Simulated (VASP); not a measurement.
# NiAgO2: structure and properties in VASP, part 4 of 8

What structure and properties does optB86b-vdW + U give NiAgO2, and how near are they to the measured ones? The start is a computed cell from the Materials Project.

VASP 6.6.1; optB86b-vdW, DFT+U (Ni d 5 eV), spin-polarised from a ferromagnetic start; plane waves and PAW (Ni, Ag, O).

Still holding for the runs below: The magnetic state follows from one typed start and may not be the lowest. The k-mesh is coarse for a metal.

So far. Step 2 (Full relaxation (optB86b-vdW + U)): It ends with a largest force of 0.001 eV/Å and a pressure of -0.10 GPa. Step 3 (Second relaxation): It ends with a largest force of 0.008 eV/Å and a pressure of 0.00 GPa. The volume moved by only 0.09 %, so the volume is settled. The relaxed cell has a = 2.931, c = 12.183 Å (conventional setting).

### 4. Single point with fields (optB86b-vdW + U)

A single point on the relaxed cell gives a clean self-consistent state, with density, ELF and potential written out.

File INCAR:

```
SYSTEM = NiAgO2
PREC = Accurate
ENCUT = 520
EDIFF = 1E-06
NELM = 100
ISMEAR = 0
SIGMA = 0.05
LREAL = .FALSE.
ALGO = Normal
GGA = MK
AGGAC = 0
LUSE_VDW = .TRUE.
PARAM1 = 0.1234
PARAM2 = 1
LASPH = .TRUE.
NBANDS = 47
ISPIN = 2
MAGMOM = 1 1 0 0 0 0 0 0
LDAU = .TRUE.
LDAUTYPE = 2
LDAUL = 2 -1 -1
LDAUU = 5 0 0
LDAUJ = 0 0 0
LDAUPRINT = 1
LMAXMIX = 4
LORBIT = 11
LWAVE = .FALSE.
LCHARG = .TRUE.
ISIF = 2
LELF = .TRUE.
LVHAR = .TRUE.
```

File POSCAR:

```
NiAgO2
1.0
    2.9308697717      0.0000000000      0.0000000000
   -1.4654348858      2.5382076775      0.0000000000
    0.0000000000      0.0000000000     12.1828271387
Ni Ag O
2 2 4
Direct
    0.0000000000      0.0000000000      0.5000000000
    0.0000000000      0.0000000000      0.0000000000
    0.6666666700      0.3333333300      0.7500000000
    0.3333333300      0.6666666700      0.2500000000
    0.3333333300      0.6666666700      0.4183611925
    0.6666666700      0.3333333300      0.9183611925
    0.6666666700      0.3333333300      0.5816388075
    0.3333333300      0.6666666700      0.0816388075
```

File KPOINTS:

```
Automatic mesh
0
Gamma
8 8 2
0 0 0
```

The projector-augmented-wave data sets are Ni, Ag and O (PBE family, release 64).

On the command line:

```console
mpirun -np 4 vasp_std
```

The log of the run:

```text
[banner, memory and clock lines left out]
running    4 mpi-ranks, on    1 nodes
 distrk:  each k-point on    4 cores,    1 groups
 distr:  one band on    1 cores,    4 groups

 POSCAR found type information on POSCAR NiAgO
 POSCAR found :  3 types and       8 ions
 [... a notice as in an earlier step ...]

 [... a notice as in an earlier step ...]

 LDA part: xc-table for (Slater+PW92), standard interpolation
|                                                                             |
|           W    W    AA    RRRRR   N    N  II  N    N   GGGG   !!!           |
|           W    W   A  A   R    R  NN   N  II  NN   N  G    G  !!!           |
|           W    W  A    A  R    R  N N  N  II  N N  N  G       !!!           |
|           W WW W  AAAAAA  RRRRR   N  N N  II  N  N N  G  GGG   !            |
|           WW  WW  A    A  R   R   N   NN  II  N   NN  G    G                |
|           W    W  A    A  R    R  N    N  II  N    N   GGGG   !!!           |
|                                                                             |
|     The number of bands has been changed from the values supplied in        |
|     The orbitals not found in the WAVECAR file will be initialized with     |
|     random numbers, which is usually adequate. For correlated               |
|     calculations, however, you should redo the groundstate calculation.     |
|     I found NBANDS = 47. Now, NBANDS = 48.                                  |
|                                                                             |

 POSCAR, INCAR and KPOINTS ok, starting setup
 FFT: planning ... GRIDC
 FFT: planning ... GRID_SOFT
 FFT: planning ... GRID
 WAVECAR not read
 entering main loop
       N       E                     dE             d eps       ncg     rms          rms(c)
DAV:   1     0.689870654514E+03    0.68987E+03   -0.31156E+04  3840   0.160E+03
DAV:   2     0.559172183438E+02   -0.63395E+03   -0.57618E+03  4032   0.414E+02
DAV:   3    -0.236860441133E+02   -0.79603E+02   -0.75874E+02  4248   0.152E+02
DAV:   4    -0.261100870721E+02   -0.24240E+01   -0.24044E+01  4528   0.281E+01
DAV:   5    -0.261448286512E+02   -0.34742E-01   -0.34732E-01  4776   0.347E+00    0.344E+01
DAV:   6    -0.209709237222E+02    0.51739E+01   -0.47486E+01  5168   0.956E+01    0.294E+01
DAV:   7    -0.192022119531E+02    0.17687E+01   -0.13263E+01  4736   0.803E+01    0.163E+01
DAV:   8    -0.193880829479E+02   -0.18587E+00   -0.35265E+00  5520   0.276E+01    0.102E+01
DAV:   9    -0.195561429845E+02   -0.16806E+00   -0.52590E-01  4960   0.694E+00    0.265E+00
DAV:  10    -0.195654071072E+02   -0.92641E-02   -0.97105E-02  5336   0.297E+00    0.701E-01
DAV:  11    -0.195682630290E+02   -0.28559E-02   -0.29356E-02  5104   0.176E+00    0.462E-01
DAV:  12    -0.195686967546E+02   -0.43373E-03   -0.49903E-03  4504   0.589E-01    0.199E-01
DAV:  13    -0.195689563620E+02   -0.25961E-03   -0.55368E-04  4752   0.219E-01    0.648E-02
DAV:  14    -0.195689876800E+02   -0.31318E-04   -0.17283E-04  4856   0.983E-02    0.241E-02
DAV:  15    -0.195689895765E+02   -0.18965E-05   -0.25909E-05  4496   0.424E-02    0.195E-02
DAV:  16    -0.195689882244E+02    0.13521E-05   -0.38814E-06  4216   0.298E-02    0.793E-03
DAV:  17    -0.195689875895E+02    0.63495E-06   -0.15142E-06  2632   0.113E-02
   1 F= -.19568988E+02 E0= -.19566848E+02  d E =-.427964E-02  mag=     2.0001
```

The job ended after 93 s (4 MPI ranks of Intel Xeon Platinum 8259CL at 2.50GHz (Skylake/Cascade Lake), shared host; peak memory 1.2 GiB).

From OUTCAR (step 4):

```text
  LATTYP: Found a hexagonal cell.
 ALAT       =     2.9308697717
 C/A-ratio  =     4.1567275545

 Found     20 irreducible k-points:

   k-points           NKPTS =     20   k-points in BZ     NKDIM =     20   number of bands    NBANDS=     48

   ENCUT  =  520.0 eV  38.22 Ry    6.18 a.u.   5.45  5.45 22.65*2*pi/ulx,y,z

   NELECT =      66.0000    total number of electrons

atom =   1  type =  1  l = 2

 onsite density matrix

spin component  1

  0.9611  0.0000 -0.0000 -0.0255  0.0000
  0.0000  0.9465 -0.0000  0.0000 -0.0255
 -0.0000 -0.0000  0.9800  0.0000  0.0000
 -0.0255  0.0000  0.0000  0.9465 -0.0000
  0.0000 -0.0255  0.0000 -0.0000  0.9611

spin component  2

  0.7367  0.0000 -0.0000 -0.3340  0.0000
  0.0000  0.5300 -0.0000  0.0000 -0.3340
 -0.0000 -0.0000  0.9788  0.0000  0.0000
 -0.3340  0.0000  0.0000  0.5300 -0.0000
  0.0000 -0.3340  0.0000 -0.0000  0.7367

 occupancies and eigenvectors

  o =  0.2836  v =  0.0000  0.0000  0.0000  0.0000  0.0000  0.5020 -0.4293  0.0000  0.6808 -0.3165      0.0000  0.0000  0.0000  0.0000  0.0000  0.0000  0.0000  0.0000  0.0000  0.0000
  o =  0.2836  v =  0.0000  0.0000  0.0000  0.0000  0.0000 -0.3165 -0.6808 -0.0000 -0.4293 -0.5020      0.0000  0.0000  0.0000  0.0000  0.0000  0.0000  0.0000  0.0000  0.0000  0.0000
  o =  0.9272  v = -0.5095  0.4257 -0.0000 -0.6753  0.3212  0.0000  0.0000  0.0000  0.0000  0.0000      0.0000  0.0000  0.0000  0.0000  0.0000  0.0000  0.0000  0.0000  0.0000  0.0000
  o =  0.9272  v = -0.3212 -0.6753 -0.0000 -0.4257 -0.5095  0.0000  0.0000  0.0000  0.0000  0.0000      0.0000  0.0000  0.0000  0.0000  0.0000  0.0000  0.0000  0.0000  0.0000  0.0000
  o =  0.9788  v =  0.0000  0.0000  0.0000  0.0000  0.0000 -0.0000 -0.0000 -1.0000  0.0000  0.0000      0.0000  0.0000  0.0000  0.0000  0.0000  0.0000  0.0000  0.0000  0.0000  0.0000
  o =  0.9800  v = -0.0000 -0.0000 -1.0000  0.0000  0.0000  0.0000  0.0000  0.0000  0.0000  0.0000      0.0000  0.0000  0.0000  0.0000  0.0000  0.0000  0.0000  0.0000  0.0000  0.0000
  o =  0.9803  v = -0.6753 -0.3212  0.0000  0.5095  0.4257  0.0000  0.0000  0.0000  0.0000  0.0000      0.0000  0.0000  0.0000  0.0000  0.0000  0.0000  0.0000  0.0000  0.0000  0.0000
  o =  0.9803  v =  0.4257 -0.5095 -0.0000 -0.3212  0.6753  0.0000  0.0000  0.0000  0.0000  0.0000      0.0000  0.0000  0.0000  0.0000  0.0000  0.0000  0.0000  0.0000  0.0000  0.0000
  o =  0.9830  v =  0.0000  0.0000  0.0000  0.0000  0.0000 -0.6808 -0.3165  0.0000  0.5020  0.4293      0.0000  0.0000  0.0000  0.0000  0.0000  0.0000  0.0000  0.0000  0.0000  0.0000
  o =  0.9830  v =  0.0000  0.0000  0.0000  0.0000  0.0000  0.4293 -0.5020 -0.0000 -0.3165  0.6808      0.0000  0.0000  0.0000  0.0000  0.0000  0.0000  0.0000  0.0000  0.0000  0.0000

atom =   2  type =  1  l = 2

 onsite density matrix

spin component  1

  0.9611 -0.0000 -0.0000  0.0255  0.0000
 -0.0000  0.9465  0.0000  0.0000  0.0255
 -0.0000  0.0000  0.9800 -0.0000  0.0000
  0.0255  0.0000 -0.0000  0.9465  0.0000
  0.0000  0.0255  0.0000  0.0000  0.9611

spin component  2

  0.7367 -0.0000 -0.0000  0.3340  0.0000
 -0.0000  0.5300  0.0000  0.0000  0.3340
 -0.0000  0.0000  0.9788 -0.0000  0.0000
  0.3340  0.0000 -0.0000  0.5300  0.0000
  0.0000  0.3340  0.0000  0.0000  0.7367

 occupancies and eigenvectors

  o =  0.2836  v =  0.0000  0.0000  0.0000  0.0000  0.0000  0.5021  0.4291  0.0000 -0.6809 -0.3164      0.0000  0.0000  0.0000  0.0000  0.0000  0.0000  0.0000  0.0000  0.0000  0.0000
  o =  0.2836  v =  0.0000  0.0000  0.0000  0.0000  0.0000 -0.3164  0.6809 -0.0000  0.4291 -0.5021      0.0000  0.0000  0.0000  0.0000  0.0000  0.0000  0.0000  0.0000  0.0000  0.0000
  o =  0.9272  v = -0.5095 -0.4257 -0.0000  0.6753  0.3212  0.0000  0.0000  0.0000  0.0000  0.0000      0.0000  0.0000  0.0000  0.0000  0.0000  0.0000  0.0000  0.0000  0.0000  0.0000
  o =  0.9272  v = -0.3212  0.6753 -0.0000  0.4257 -0.5095  0.0000  0.0000  0.0000  0.0000  0.0000      0.0000  0.0000  0.0000  0.0000  0.0000  0.0000  0.0000  0.0000  0.0000  0.0000
  o =  0.9788  v =  0.0000  0.0000  0.0000  0.0000  0.0000 -0.0000  0.0000 -1.0000 -0.0000  0.0000      0.0000  0.0000  0.0000  0.0000  0.0000  0.0000  0.0000  0.0000  0.0000  0.0000
  o =  0.9800  v = -0.0000  0.0000 -1.0000 -0.0000  0.0000  0.0000  0.0000  0.0000  0.0000  0.0000      0.0000  0.0000  0.0000  0.0000  0.0000  0.0000  0.0000  0.0000  0.0000  0.0000
  o =  0.9803  v = -0.6753  0.3211  0.0000 -0.5095  0.4257  0.0000  0.0000  0.0000  0.0000  0.0000      0.0000  0.0000  0.0000  0.0000  0.0000  0.0000  0.0000  0.0000  0.0000  0.0000
  o =  0.9803  v =  0.4257  0.5095 -0.0000  0.3211  0.6753  0.0000  0.0000  0.0000  0.0000  0.0000      0.0000  0.0000  0.0000  0.0000  0.0000  0.0000  0.0000  0.0000  0.0000  0.0000
  o =  0.9830  v =  0.0000  0.0000  0.0000  0.0000  0.0000 -0.6808  0.3165  0.0000 -0.5020  0.4292      0.0000  0.0000  0.0000  0.0000  0.0000  0.0000  0.0000  0.0000  0.0000  0.0000
  o =  0.9830  v =  0.0000  0.0000  0.0000  0.0000  0.0000  0.4292  0.5020 -0.0000  0.3165  0.6808      0.0000  0.0000  0.0000  0.0000  0.0000  0.0000  0.0000  0.0000  0.0000  0.0000

 E-fermi :   5.7119

 spin component 1
 k-point     1 :       0.0000    0.0000    0.0000
  band No.  band energies     occupation
    ...
     28       3.2245      1.00000
     29       4.2421      1.00000
     30       4.2421      1.00000
     31       4.7827      1.00000
     32       4.7827      1.00000
     33       6.0747      0.00000
     34       6.0747      0.00000
     35       6.3542      0.00000
     36       6.3542      0.00000
     37       7.6915      0.00000
    ...

 k-point     2 :       0.1250    0.0000    0.0000
  band No.  band energies     occupation
    ...
     29       3.7679      1.00000
     30       4.2107      1.00000
     31       4.5365      1.00000
     32       4.7352      1.00000
     33       5.5823      0.99988
     34       5.9345      0.00000
     35       5.9900      0.00000
     36       6.2829      0.00000
     37       7.9784      0.00000
     38       9.1037      0.00000
    ...

 k-point     3 :       0.2500    0.0000    0.0000
  band No.  band energies     occupation
    ...
     30       3.9373      1.00000
     31       4.0298      1.00000
     32       4.4694      1.00000
     33       4.4706      1.00000
     34       5.2525      1.00000
     35       5.8965      0.00000
     36       6.2177      0.00000
     37       8.3933      0.00000
     38       9.0755      0.00000
     39      13.4035      0.00000
    ...

 k-point     4 :       0.3750    0.0000    0.0000
  band No.  band energies     occupation
    ...
     30       3.7159      1.00000
     31       4.0046      1.00000
     32       4.2370      1.00000
     33       4.9847      1.00000
     34       5.1772      1.00000
     35       5.9152      0.00000
     36       6.2569      0.00000
     37       8.4994      0.00000
     38       9.0675      0.00000
     39      14.1382      0.00000
    ...

Total vdW correction in eV:     12.8963385

  Total       -0.0246327     -0.0246327      0.0884527     -0.0000000     -0.0000000      0.0000000
  in kB       -0.4354625     -0.4354625      1.5636879     -0.0000000     -0.0000000      0.0000000
  external PRESSURE =       0.2309210 kB  Pullay stress =       0.0000000 kB

  energy-cutoff  :      520.00
  volume of cell :       90.63
      direct lattice vectors                 reciprocal lattice vectors
     2.930869772  0.000000000  0.000000000     0.341195644  0.196989397  0.000000000
    -1.465434886  2.538207677  0.000000000     0.000000000  0.393978794  0.000000000
     0.000000000  0.000000000 12.182827139     0.000000000  0.000000000  0.082082754

 POSITION                                       TOTAL-FORCE (eV/Angst)
 -----------------------------------------------------------------------------------
      0.00000      0.00000      6.09141         0.000000      0.000000      0.000000
      0.00000      0.00000      0.00000         0.000000      0.000000      0.000000
      1.46543      0.84607      9.13712        -0.000000      0.000000      0.000000
     -0.00000      1.69214      3.04571         0.000000     -0.000000     -0.000000
     -0.00000      1.69214      5.09682        -0.000000     -0.000000     -0.007497
      1.46543      0.84607     11.18824        -0.000000     -0.000000     -0.007497
      1.46543      0.84607      7.08601         0.000000      0.000000      0.007497
     -0.00000      1.69214      0.99459         0.000000      0.000000      0.007497
 -----------------------------------------------------------------------------------
    total drift:                                0.000000     -0.000000      0.000000

  FREE ENERGIE OF THE ION-ELECTRON SYSTEM (eV)
  ---------------------------------------------------
  free  energy   TOTEN  =       -19.5689875895 eV

  energy  without entropy=      -19.5647079450  energy(sigma->0) =      -19.56684777

Total vdW correction in eV:     12.8963289

 total charge
# of ion       s       p       d       tot
------------------------------------------
    1        0.412   0.587   8.275   9.274
    2        0.412   0.587   8.275   9.274
    3        0.418   0.308   9.125   9.851
    4        0.418   0.308   9.125   9.851
    5        1.564   3.391   0.000   4.955
    6        1.564   3.391   0.000   4.955
    7        1.564   3.391   0.000   4.955
    8        1.564   3.391   0.000   4.955
--------------------------------------------------
tot          7.917  15.352  34.802  58.071

[... 4 parts as in an earlier step ...]

[... 11 further parts left out ...]
```

With spin, VASP writes an ELF for each channel.

Numbers from this step:

```
electronic steps                                  : 17
bands                                             : 48
pressure                                          : 0.02309 GPa
moment of the cell, from the last line of the log : 2.000 μB
```

Valence electrons inside each PAW sphere by angular momentum. Sphere charges, by row:

```
atom  s (e)  p (e)  d (e)  tot (e)
 Ni1  0.412  0.587  8.275    9.274
 Ni2  0.412  0.587  8.275    9.274
 Ag3  0.418  0.308  9.125    9.851
 Ag4  0.418  0.308  9.125    9.851
  O5  1.564  3.391      0    4.955
  O6  1.564  3.391      0    4.955
  O7  1.564  3.391      0    4.955
  O8  1.564  3.391      0    4.955
```

Spin density in the ac plane at fractional y = 0.333, with atoms of Ag and O within 0.2 Å of it.

Ten even steps from '_' (-0.14 e/Å³) to '@' (0.05 e/Å³), each cell a mean:
```
##############******##******##
**########****++::::--::::++**
############**++==::..::==++**
####################**########
##############****==--==****##
**########****++==::..::==++**
**########******++--..--++****
################****++****####
##############**************##
**########****++::______::++**
############**++==++**++==++**
##%%####%%####******##******##
##%%@@@@%%####################
************##################
##********####################
##############################
##############################
**************##############**
************##################
##############################
##############################
************##################
##############################
##%%@@@@%%####################
```
Columns run along a (2.9 Å), rows up along c (12.2 Å). Atoms in or near the plane, at fractional coordinates: Ag at (0.67, 0.75), O at (0.67, 0.92), O at (0.67, 0.58).

Valence density in the ac plane at fractional y = 0.333, with atoms of Ag and O within 0.2 Å of it. It is the smooth field of the valence electrons, not physical close to the nuclei.

Values in e/Å³, 24 rows by 15 columns, each cell a mean:
```
0.4 0.4 0.4 0.4 0.4 0.4 0.4 0.7 1.2 1.7 2.0 1.7 1.2 0.7 0.5
0.4 0.2 0.2 0.2 0.2 0.4 0.8 1.8 3.9 6.1 7.0 6.1 3.9 1.8 0.8
0.2 0.1 0.1 0.1 0.1 0.2 0.5 1.2 2.5 4.0 4.7 4.0 2.5 1.2 0.5
0.1 0.1 0.1 0.1 0.1 0.1 0.2 0.4 0.6 0.9 1.0 0.9 0.6 0.4 0.2
0.3 0.2 0.1 0.1 0.2 0.3 0.5 1.0 1.6 2.1 2.3 2.1 1.6 1.0 0.5
0.5 0.3 0.2 0.2 0.3 0.5 1.3 2.7 4.4 6.0 6.7 6.0 4.4 2.6 1.3
0.4 0.2 0.2 0.2 0.2 0.4 1.0 2.1 3.5 4.7 5.1 4.6 3.5 2.1 1.0
0.2 0.1 0.1 0.1 0.1 0.2 0.3 0.5 0.9 1.1 1.2 1.1 0.9 0.5 0.3
0.2 0.1 0.1 0.1 0.1 0.2 0.3 0.6 1.0 1.5 1.7 1.5 1.0 0.6 0.3
0.3 0.2 0.1 0.1 0.2 0.3 0.7 1.6 3.7 5.9 6.8 5.9 3.7 1.6 0.7
0.4 0.3 0.3 0.3 0.3 0.4 0.7 1.4 2.9 4.5 5.2 4.5 2.9 1.4 0.7
0.4 0.4 0.5 0.5 0.4 0.4 0.3 0.4 0.5 0.7 0.7 0.7 0.5 0.4 0.3
0.4 0.5 0.5 0.5 0.5 0.4 0.2 0.2 0.1 0.1 0.1 0.1 0.1 0.2 0.3
0.4 0.5 0.7 0.7 0.5 0.4 0.2 0.1 0.1 0.1 0.1 0.1 0.1 0.1 0.2
0.2 0.3 0.4 0.4 0.3 0.2 0.2 0.1 0.1 0.0 0.0 0.0 0.1 0.1 0.2
0.1 0.2 0.2 0.2 0.2 0.1 0.1 0.1 0.1 0.0 0.0 0.0 0.1 0.1 0.1
0.3 0.3 0.4 0.4 0.3 0.3 0.2 0.1 0.1 0.1 0.1 0.1 0.1 0.1 0.2
0.5 0.8 0.9 0.9 0.8 0.5 0.4 0.2 0.2 0.1 0.1 0.1 0.2 0.2 0.4
0.4 0.6 0.7 0.7 0.6 0.4 0.3 0.2 0.1 0.1 0.1 0.1 0.1 0.2 0.3
0.2 0.2 0.3 0.3 0.2 0.2 0.1 0.1 0.1 0.1 0.1 0.1 0.1 0.1 0.1
0.2 0.2 0.2 0.2 0.2 0.2 0.1 0.1 0.1 0.0 0.0 0.0 0.1 0.1 0.1
0.3 0.4 0.5 0.5 0.4 0.3 0.2 0.1 0.1 0.1 0.0 0.1 0.1 0.1 0.2
0.4 0.5 0.6 0.6 0.5 0.4 0.2 0.1 0.1 0.1 0.1 0.1 0.1 0.1 0.2
0.4 0.5 0.6 0.6 0.5 0.4 0.3 0.2 0.2 0.2 0.2 0.2 0.2 0.2 0.3
```
Columns run along a (2.9 Å), rows up along c (12.2 Å). Atoms in or near the plane, at fractional coordinates: Ag at (0.67, 0.75), O at (0.67, 0.92), O at (0.67, 0.58).

Electrostatic potential energy in the ac plane at fractional y = 0.333, with atoms of Ag and O within 0.2 Å of it. With pseudopotentials it is smooth inside the atoms' cores, unlike the true potential.

Ten even steps from '0' (-54 eV) to '9' (5 eV), each cell a mean:
```
888888988666889
999999961010169
999999984212489
999999998878899
999999753222357
799997410000014
899998520000025
999999876545678
999999998767899
999999961000169
999999973111379
887788999989999
887788999999999
998999999999999
999999999999999
999999999999999
988889999999999
765567899999998
876678899999998
999999999999999
999999999999999
999999999999999
988889999999999
887788999999999
```
Columns run along a (2.9 Å; values clipped at the 3rd and 97th percentile), rows up along c (12.2 Å). Atoms in or near the plane, at fractional coordinates: Ag at (0.67, 0.75), O at (0.67, 0.92), O at (0.67, 0.58).

In this run the pressure is 0.02 GPa, small enough to go on.

(Continued in part 5 of 8.)

[Lines on the potential files, build, host, timing and source positions are cut from VASP's logs without a mark.]

[Logs are printed without paths, hosts, clocks, repeated set-up lines and the standing remarks that a program may print on its own settings, such as how far it seeks lower states.]

[Hosts, paths, dates, database ids (printed as entryN), source tags and the programs' standing remarks are cut or masked in the printed files.]

[A measured line is paired with the nearest computed mode of its activity, which favours agreement.]

[In band tables of VASP the shares of atoms and orbitals are scaled to a sum of 1 inside the atoms' spheres.]
